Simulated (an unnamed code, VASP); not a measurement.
**SiTe2 in two plane-wave programs**

Aim: how closely do two programs agree when they are given the same cell, functional and k mesh? The cell is taken from a series of runs on this material, whose earlier steps may have relaxed, scaled, displaced or heated it; both programs get it as it stands.

Program: the unnamed code. Level of theory: plane waves, with VASP 6.6.1 beside it; PBE. Results are calculated unless marked as measured.

## Step 1: The structure

The cell holds 3 atoms: 1 Si and 2 Te. Cell: a = 3.506 Å, b = 3.506 Å, c = 31.000 Å, α = 90.0°, β = 90.0°, γ = 120.0°. Vacuum lies along c.

## Step 2: VASP: zone-centre phonons, PBE

Second derivatives magnify differences that forces hide, and they need a tight electronic threshold.

Lines of VASP's logs that name or quote its potential files are left out.

INCAR

```
SYSTEM = SiTe2
PREC = Accurate
ENCUT = 500
EDIFF = 1E-08
NELM = 120
ISMEAR = 1
SIGMA = 0.2
LREAL = .FALSE.
ALGO = Normal
GGA = PE
NBANDS = 14
LORBIT = 11
LWAVE = .FALSE.
LCHARG = .FALSE.
ISIF = 2
IBRION = 8
LASPH = .TRUE.
GGA_COMPAT = .FALSE.
NELMDL = -8
KPAR = 2
```

POSCAR

```
SiTe2
1.0
    3.5064804152      0.0000000000      0.0000000000
   -1.7532402076      3.0367011174      0.0000000000
    0.0000000000      0.0000000000     31.0000000000
Si Te
1 2
Direct
    0.3333333333      0.6666666667      0.3225806452
    0.6666666666      0.3333333334      0.3849085321
    0.6666666666      0.3333333334      0.2602527583
```

KPOINTS

```
Automatic mesh
0
Gamma
15 15 1
0 0 0
```

The projector-augmented-wave data sets are Si and Te (PBE family, release 64).

Run with:

```
$ mpirun -np 2 vasp_std
```

Numbers of over 12 decimals in the logs are rounded to 6 here.

Log:

```text
[banner, memory and clock lines left out]
running    2 mpi-ranks, on    1 nodes
 distrk:  each k-point on    1 cores,    2 groups
 distr:  one band on    1 cores,    1 groups

 POSCAR found type information on POSCAR SiTe
 POSCAR found :  2 types and       3 ions
 LDA part: xc-table for (Slater+PW92), standard interpolation
 POSCAR, INCAR and KPOINTS ok, starting setup
 FFT: planning ... GRIDC
 FFT: planning ... GRID_SOFT
 FFT: planning ... GRID
 WAVECAR not read
 entering main loop
       N       E                     dE             d eps       ncg     rms          rms(c)
DAV:   1     0.102888041210E+03    0.10289E+03   -0.44493E+03   756   0.750E+02
DAV:   2    -0.104981273412E+01   -0.10394E+03   -0.95984E+02  1232   0.124E+02
DAV:   3    -0.106312466888E+02   -0.95814E+01   -0.94079E+01   992   0.469E+01
DAV:   4    -0.109077004041E+02   -0.27645E+00   -0.27603E+00  1048   0.977E+00
DAV:   5    -0.109156994952E+02   -0.79991E-02   -0.79990E-02  1196   0.181E+00
DAV:   6    -0.109158079675E+02   -0.10847E-03   -0.10847E-03  1074   0.169E-01
DAV:   7    -0.109158127145E+02   -0.47470E-05   -0.47473E-05  1236   0.333E-02
DAV:   8    -0.109158128320E+02   -0.11752E-06   -0.11740E-06  1076   0.379E-03    0.921E+00
DAV:   9    -0.108150797580E+02    0.10073E+00   -0.14832E-01   942   0.278E+00    0.507E+00
DAV:  10    -0.108035951309E+02    0.11485E-01   -0.44387E-02  1038   0.118E+00    0.851E-01
DAV:  11    -0.108028681569E+02    0.72697E-03   -0.27030E-03  1088   0.321E-01    0.270E-01
DAV:  12    -0.108021671724E+02    0.70098E-03   -0.64874E-04   996   0.140E-01    0.878E-02
DAV:  13    -0.108021301612E+02    0.37011E-04   -0.48166E-05  1062   0.491E-02    0.200E-02
DAV:  14    -0.108020929105E+02    0.37251E-04   -0.10204E-04   990   0.431E-02    0.272E-02
[...]
DAV:  21    -0.108024725225E+02   -0.78200E-05   -0.16668E-07   900   0.113E-03    0.248E-04
DAV:  22    -0.108024746261E+02   -0.21036E-05   -0.52278E-08   982   0.678E-04    0.219E-04
DAV:  23    -0.108024773508E+02   -0.27247E-05   -0.60331E-08   900   0.622E-04    0.312E-04
DAV:  24    -0.108024780080E+02   -0.65723E-06   -0.57873E-09   794   0.233E-04    0.533E-05
DAV:  25    -0.108024783503E+02   -0.34224E-06   -0.14291E-09   682   0.134E-04    0.107E-04
DAV:  26    -0.108024784490E+02   -0.98746E-07    0.14043E-10   700   0.626E-05    0.506E-05
DAV:  27    -0.108024784895E+02   -0.40469E-07    0.39704E-10   616   0.396E-05    0.131E-05
DAV:  28    -0.108024784934E+02   -0.39172E-08    0.54098E-10   696   0.143E-05
   1 F= -.10802478E+02 E0= -.10802593E+02  d E =0.342360E-03
 Linear response reoptimize wavefunctions to high precision
DAV:   1    -0.108024784960E+02   -0.26307E-08    0.55042E-10   568   0.103E-05
DAV:   2    -0.108024784960E+02   -0.15007E-10    0.55649E-10   744   0.398E-06
 Linear response DOF=           4
 Linear response progress:
  Degree of freedom:   1/  4
       N       E                     dE             d eps       ncg     rms          rms(c)
RMM:   1    -0.156770367260E-01   -0.15677E-01    0.39606E-03  7219   0.711E-01
RMM:   2    -0.142567114137E-01    0.14203E-02   -0.90278E-04  5031   0.167E-01    0.616E-02
RMM:   3    -0.142430727837E-01    0.13639E-04   -0.36631E-05  5054   0.382E-02    0.351E-02
RMM:   4    -0.142502997428E-01   -0.72270E-05   -0.12884E-05  5195   0.227E-02    0.408E-03
RMM:   5    -0.142459672924E-01    0.43325E-05   -0.67576E-07  5488   0.572E-03    0.161E-03
RMM:   6    -0.142419325713E-01    0.40347E-05   -0.67142E-08  5504   0.141E-03    0.457E-04
RMM:   7    -0.142422455829E-01   -0.31301E-06   -0.13391E-08  5566   0.467E-04    0.118E-04
RMM:   8    -0.142427356600E-01   -0.49008E-06   -0.16018E-08  5646   0.159E-04    0.254E-05
RMM:   9    -0.142426261475E-01    0.10951E-06    0.13527E-10  5730   0.526E-05    0.951E-06
RMM:  10    -0.142425948285E-01    0.31319E-07   -0.19012E-09  5878   0.158E-05    0.245E-06
RMM:  11    -0.142425990136E-01   -0.41851E-08   -0.14366E-09  5513   0.736E-06    0.533E-07
 first order change of Fermi-energy   0.18293E-04
 force on displaced ion       1 direction 1 :  -2.333   0.000   0.000
 Linear response progress:
  Degree of freedom:   2/  4
       N       E                     dE             d eps       ncg     rms          rms(c)
RMM:   1    -0.358121883373E-01   -0.35812E-01    0.52915E-02  1898   0.957E-01
RMM:   2    -0.331200139504E-01    0.26922E-02   -0.23257E-03  1238   0.289E-01    0.167E-01
RMM:   3    -0.331726647796E-01   -0.52651E-04   -0.17037E-04  1245   0.761E-02    0.784E-02
RMM:   4    -0.332201552767E-01   -0.47490E-04   -0.30234E-05  1321   0.290E-02    0.208E-02
RMM:   5    -0.332199732984E-01    0.18198E-06   -0.93210E-06  1292   0.116E-02    0.104E-02
RMM:   6    -0.332260165428E-01   -0.60432E-05   -0.81332E-07  1315   0.630E-03    0.437E-03
RMM:   7    -0.332227503982E-01    0.32661E-05   -0.12740E-07  1352   0.207E-03    0.584E-04
RMM:   8    -0.332248120815E-01   -0.20617E-05   -0.76926E-08  1363   0.987E-04    0.253E-04
RMM:   9    -0.332250644095E-01   -0.25233E-06   -0.31222E-08  1382   0.410E-04    0.154E-04
RMM:  10    -0.332246242072E-01    0.44020E-06   -0.28831E-08  1330   0.461E-04    0.739E-05
RMM:  11    -0.332247205963E-01   -0.96389E-07   -0.20197E-08  1427   0.290E-04    0.469E-05
RMM:  12    -0.332246663273E-01    0.54269E-07   -0.21909E-08  1404   0.239E-04    0.295E-05
RMM:  13    -0.332246080318E-01    0.58296E-07    0.27396E-08  1471   0.137E-04    0.228E-05
RMM:  14    -0.332246247711E-01   -0.16739E-07    0.73886E-09  1465   0.131E-04    0.945E-06
RMM:  15    -0.332246453482E-01   -0.20577E-07   -0.10589E-09  1453   0.266E-05    0.972E-06
RMM:  16    -0.332246445733E-01    0.77491E-09   -0.49230E-09  1461   0.369E-05    0.264E-06
 first order change of Fermi-energy  -0.64507E-04
 force on displaced ion       1 direction 3 :  -0.000   0.000  -3.142
 Linear response progress:
  Degree of freedom:   3/  4
       N       E                     dE             d eps       ncg     rms          rms(c)
RMM:   1    -0.367476818930E-01   -0.36748E-01    0.22857E-02  7437   0.953E-01
RMM:   2    -0.361591263960E-01    0.58856E-03   -0.15080E-03  5150   0.246E-01    0.414E-02
RMM:   3    -0.361518396675E-01    0.72867E-05   -0.80201E-05  5149   0.548E-02    0.320E-02
RMM:   4    -0.361358399183E-01    0.16000E-04   -0.68668E-06  5483   0.168E-02    0.199E-02
RMM:   5    -0.361210217565E-01    0.14818E-04   -0.26634E-06  5286   0.111E-02    0.179E-03
RMM:   6    -0.361176051391E-01    0.34166E-05   -0.17582E-07  5688   0.263E-03    0.886E-04
RMM:   7    -0.361151891215E-01    0.24160E-05   -0.38450E-08  5575   0.714E-04    0.221E-04
RMM:   8    -0.361150668581E-01    0.12226E-06   -0.48247E-08  5790   0.212E-04    0.152E-04
RMM:   9    -0.361151458745E-01   -0.79016E-07   -0.56490E-09  5635   0.853E-05    0.638E-05
RMM:  10    -0.361152792131E-01   -0.13334E-06   -0.68870E-09  5890   0.390E-05    0.925E-06
RMM:  11    -0.361152737142E-01    0.54989E-08    0.11448E-08  5841   0.138E-05    0.328E-06
 first order change of Fermi-energy   0.14495E-04
 force on displaced ion       2 direction 1 :  -1.557  -0.001  -0.000
 Linear response progress:
  Degree of freedom:   4/  4
       N       E                     dE             d eps       ncg     rms          rms(c)
RMM:   1    -0.863907746802E-01   -0.86391E-01    0.58319E-02  1749   0.110E+00
RMM:   2    -0.852688504804E-01    0.11219E-02   -0.27924E-03  1238   0.315E-01    0.917E-02
RMM:   3    -0.852359772118E-01    0.32873E-04   -0.22469E-04  1277   0.851E-02    0.666E-02
RMM:   4    -0.852106541874E-01    0.25323E-04   -0.52676E-05  1326   0.341E-02    0.344E-02
RMM:   5    -0.851810127491E-01    0.29641E-04   -0.20105E-05  1340   0.199E-02    0.122E-02
RMM:   6    -0.851785110272E-01    0.25017E-05   -0.29028E-06  1291   0.713E-03    0.869E-03
RMM:   7    -0.851839360552E-01   -0.54250E-05   -0.41757E-07  1330   0.342E-03    0.112E-03
RMM:   8    -0.851844389077E-01   -0.50285E-06   -0.36139E-08  1328   0.985E-04    0.613E-04
RMM:   9    -0.851860195424E-01   -0.15806E-05   -0.47094E-08  1390   0.695E-04    0.368E-04
RMM:  10    -0.851865719711E-01   -0.55243E-06   -0.13418E-08  1407   0.289E-04    0.193E-04
RMM:  11    -0.851889522899E-01   -0.23803E-05   -0.86067E-08  1369   0.704E-04    0.192E-04
RMM:  12    -0.851890912544E-01   -0.13896E-06   -0.27501E-08  1428   0.148E-04    0.131E-04
RMM:  13    -0.851895375361E-01   -0.44628E-06   -0.29628E-08  1410   0.224E-04    0.348E-05
RMM:  14    -0.851896581268E-01   -0.12059E-06   -0.81725E-09  1493   0.132E-04    0.341E-05
RMM:  15    -0.851896335928E-01    0.24534E-07   -0.11324E-08  1462   0.124E-04    0.239E-05
RMM:  16    -0.851896646035E-01   -0.31011E-07    0.11387E-10  1469   0.318E-05    0.121E-05
RMM:  17    -0.851897043624E-01   -0.39759E-07    0.77133E-10  1451   0.384E-05    0.502E-06
RMM:  18    -0.851897130711E-01   -0.87087E-08   -0.12827E-08  1372   0.144E-05    0.325E-06
 first order change of Fermi-energy   0.87754E+00
 force on displaced ion       2 direction 3 :  -0.000   0.000  -4.484
 Linear response finished
```

From OUTCAR (step 2):

```text
ion  position               nearest neighbor table
   1  0.333  0.667  0.323-   2 2.80   3 2.80   2 2.80   3 2.80   2 2.80   3 2.80
   2  0.667  0.333  0.385-   1 2.80   1 2.80   1 2.80
   3  0.667  0.333  0.260-   1 2.80   1 2.80   1 2.80

  LATTYP: Found a hexagonal cell.
 ALAT       =     3.5064804152
 C/A-ratio  =     8.8407737473

 Subroutine GETGRP returns: Found 12 space group operations
 (whereof  6 operations were pure point group operations)

The static configuration has the point symmetry C_3v.
 The point group associated with its full space group is D_3h.

 Found     27 irreducible k-points:

   k-points           NKPTS =     27   k-points in BZ     NKDIM =     27   number of bands    NBANDS=     14

   dimension x,y,z NGX =    28 NGY =   28 NGZ =  240
   dimension x,y,z NGXF=    56 NGYF=   56 NGZF=  480

   ENCUT  =  500.0 eV  36.75 Ry    6.06 a.u.   6.39  6.39 56.52*2*pi/ulx,y,z

   NELECT =      16.0000    total number of electrons

 k-points in reciprocal lattice and weights: Automatic mesh
   0.00000000  0.00000000  0.00000000       0.004
   0.06666667  0.00000000  0.00000000       0.027
   0.13333333  0.00000000  0.00000000       0.027
   0.20000000  0.00000000  0.00000000       0.027
   0.26666667  0.00000000  0.00000000       0.027
   0.33333333 -0.00000000  0.00000000       0.027
   0.40000000  0.00000000  0.00000000       0.027
   0.46666667  0.00000000  0.00000000       0.027
   0.06666667  0.06666667  0.00000000       0.027
[...]
0.33333333  0.26666667  0.00000000       0.053
   0.33333333  0.33333333  0.00000000       0.009

 average (electrostatic) potential at core
       1 -91.7897       2 -96.4703       3 -96.4703

  Total        1.0444638      1.0444638      0.0258658      0.0000000      0.0000000     -0.0000000
  in kB        5.0695433      5.0695433      0.1255455      0.0000000      0.0000000     -0.0000000
  external PRESSURE =       3.4215440 kB  Pullay stress =       0.0000000 kB

  energy-cutoff  :      500.00
  volume of cell :      330.09
      direct lattice vectors                 reciprocal lattice vectors
     3.506480415  0.000000000  0.000000000     0.285186250  0.164652358  0.000000000
    -1.753240208  3.036701117  0.000000000     0.000000000  0.329304716  0.000000000
     0.000000000  0.000000000 31.000000000     0.000000000  0.000000000  0.032258065

 POSITION                                       TOTAL-FORCE (eV/Angst)
 -----------------------------------------------------------------------------------
     -0.00000      2.02447     10.00000        -0.000000      0.000000     -0.000000
      1.75324      1.01223     11.93216         0.000000     -0.000000      0.007868
      1.75324      1.01223      8.06784         0.000000     -0.000000     -0.007868
 -----------------------------------------------------------------------------------
    total drift:                                0.000000     -0.000000      0.000000

 Eigenvectors and eigenvalues of the dynamical matrix
 ----------------------------------------------------

   1 f  =    5.509199 THz    34.615317 2PiTHz  183.767091 cm-1    22.784205 meV
             X         Y         Z           dx          dy          dz
     -0.000000  2.024467 10.000000    -0.000000    0.000000   -0.949112
      1.753240  1.012234 11.932164     0.000000    0.000000    0.222695
      1.753240  1.012234  8.067836    -0.000000   -0.000000    0.222695

   2 f  =    4.747043 THz    29.826549 2PiTHz  158.344299 cm-1    19.632182 meV
             X         Y         Z           dx          dy          dz
     -0.000000  2.024467 10.000000     0.949165    0.000007    0.000000
      1.753240  1.012234 11.932164    -0.222582   -0.000002   -0.000000
      1.753240  1.012234  8.067836    -0.222582   -0.000002    0.000000

   3 f  =    4.747043 THz    29.826549 2PiTHz  158.344299 cm-1    19.632182 meV
             X         Y         Z           dx          dy          dz
     -0.000000  2.024467 10.000000     0.000007   -0.949165   -0.000000
      1.753240  1.012234 11.932164    -0.000002    0.222582    0.000000
      1.753240  1.012234  8.067836    -0.000002    0.222582   -0.000000

   4 f  =    3.763863 THz    23.649047 2PiTHz  125.548947 cm-1    15.566079 meV
             X         Y         Z           dx          dy          dz
     -0.000000  2.024467 10.000000    -0.000000    0.000000    0.000000
      1.753240  1.012234 11.932164    -0.000000    0.000000    0.707107
      1.753240  1.012234  8.067836    -0.000000   -0.000000   -0.707107

   5 f  =    1.931699 THz    12.137225 2PiTHz   64.434557 cm-1     7.988863 meV
             X         Y         Z           dx          dy          dz
     -0.000000  2.024467 10.000000    -0.000000    0.000000   -0.000000
      1.753240  1.012234 11.932164    -0.707107   -0.000003   -0.000000
      1.753240  1.012234  8.067836     0.707107    0.000003   -0.000000

   6 f  =    1.931699 THz    12.137225 2PiTHz   64.434557 cm-1     7.988863 meV
             X         Y         Z           dx          dy          dz
     -0.000000  2.024467 10.000000    -0.000000    0.000000   -0.000000
      1.753240  1.012234 11.932164    -0.000003    0.707107   -0.000000
      1.753240  1.012234  8.067836     0.000003   -0.707107    0.000000

   7 f/i=    0.000417 THz     0.002623 2PiTHz    0.013926 cm-1     0.001727 meV
             X         Y         Z           dx          dy          dz
     -0.000000  2.024467 10.000000    -0.000000   -0.000000    0.314938
      1.753240  1.012234 11.932164    -0.000000   -0.000000    0.671124
      1.753240  1.012234  8.067836    -0.000000   -0.000000    0.671124

   8 f/i=    0.000440 THz     0.002764 2PiTHz    0.014673 cm-1     0.001819 meV
             X         Y         Z           dx          dy          dz
     -0.000000  2.024467 10.000000    -0.293800   -0.112990   -0.000000
      1.753240  1.012234 11.932164    -0.626432   -0.240915   -0.000000
      1.753240  1.012234  8.067836    -0.626432   -0.240915   -0.000000

   9 f/i=    0.000440 THz     0.002764 2PiTHz    0.014673 cm-1     0.001819 meV
             X         Y         Z           dx          dy          dz
     -0.000000  2.024467 10.000000     0.112990   -0.293800    0.000000
      1.753240  1.012234 11.932164     0.240915   -0.626432    0.000000
      1.753240  1.012234  8.067836     0.240915   -0.626432    0.000000

 ELASTIC MODULI CONTR FROM IONIC RELAXATION (kBar)
 Direction    XX          YY          ZZ          XY          YZ          ZX
 --------------------------------------------------------------------------------
 XX         -38.6169      9.4531    -62.5226      0.0000     -0.0000      0.0000
 YY           9.4531    -38.6169    -62.5226     -0.0000      0.0000     -0.0000
 ZZ         -62.5226    -62.5226   -268.0777      0.0000     -0.0000      0.0000
 XY           0.0000     -0.0000      0.0000    -24.0350      0.0000     -0.0000
 YZ          -0.0000      0.0000     -0.0000      0.0000    -18.3105      0.0000
 ZX           0.0000     -0.0000      0.0000     -0.0000      0.0000   -101.4142
 --------------------------------------------------------------------------------
```

(Continued in part 2 of 2.)

[Lines on the potential files, build, host, timing and source positions are cut from VASP's logs without a mark.]

[Logs are printed without paths, hosts, clocks, repeated set-up lines and the standing remarks that a program may print on its own settings, such as how far it seeks lower states.]

[Hosts, paths, dates, database ids (printed as entryN), source tags and the programs' standing remarks are cut or masked in the printed files.]

[VASP runs that did not converge can be left out without a line of their own.]
